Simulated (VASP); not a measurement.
Consider the following.

```xyz
4
Lattice="3.5887 0.0000 0.0000 -1.7943 3.1079 0.0000 0.0000 0.0000 5.8262" Properties=species:S:1:pos:R:3 pbc="T T T"
Ti     0.0000     0.0000     0.0000
Cr     0.0000     0.0000     2.9131
As     1.7943     1.0360     1.5470
As     0.0000     2.0719     4.2792
```

These are PBEsol GGA, VASP's PBE PAW potentials (set 64) (plane waves; VASP) values and carry that method's errors. Numerical set-up: 400 eV cut-off, 11×11×6 Γ-centred mesh, tetrahedra with Blöchl corrections, potentials Ti_sv Cr_pv As.

The run has a spin-polarised start.

### Question
Estimate the cell moment, energy per atom (σ→0), band gap (on the k-mesh) with the smallest direct gap where there is one.

### Answer

| Item | Result |
|---|---|
| band gap (on the k-mesh) | none (metal, semimetal or under 0.01 eV) |
| cell moment | 2.41 μB |
| energy per atom (σ→0) | -7.756 eV/atom |

### Question
Give the moment on each site (PAW-sphere projection).

### Answer

```csv
site,moment (μB)
Ti1,0.03
Cr2,2.39
As3,-0.06
As4,-0.06
```

The structure comes from a computed database's TiCrAs2 entry (P-3m1); how it stands against other phases isn't given here. It was relaxed first.
